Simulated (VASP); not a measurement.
```
Rh
1.0
    5.40765     0.00000     0.00000
    0.00000     5.40765     0.00000
    0.00000     0.00000    19.82330
Rh
16
Cartesian
  1.35191   1.35191   7.10173
  4.05574   1.35191   7.10173
  1.35191   4.05574   7.10173
  4.05574   4.05574   7.10173
  0.00000   0.00000   8.94245
  2.70382   0.00000   8.94245
  0.00000   2.70382   8.94245
  2.70382   2.70382   8.94245
  1.35191   1.35191  10.88085
  4.05574   1.35191  10.88085
  1.35191   4.05574  10.88085
  4.05574   4.05574  10.88085
  0.00000   5.40765  12.72156
  2.70382   0.00000  12.72156
  0.00000   2.70382  12.72156
  2.70382   2.70382  12.72156
```

These are PBE GGA, VASP's PBE PAW potentials (set 64) (plane waves; VASP) values and carry that method's errors. Run with PREC = Normal, 400 eV cut-off, 5×5×1 Γ-centred mesh, first-order Methfessel-Paxton smearing of 0.10 eV, potentials Rh.

### Question
What does the run give for the energy per atom (σ→0), band gap (on the k-mesh) with the smallest direct gap where there is one?

### Answer

```
Item                                                        Result
------------------------  ----------------------------------------
band gap (on the k-mesh)  none (metal, semimetal or under 0.01 eV)
energy per atom (σ→0)                               -6.718 eV/atom
```

Only differences to runs with the same potentials and settings are physical.

The cell is a thin slab with vacuum, built from Rh (fcc): (100) face.
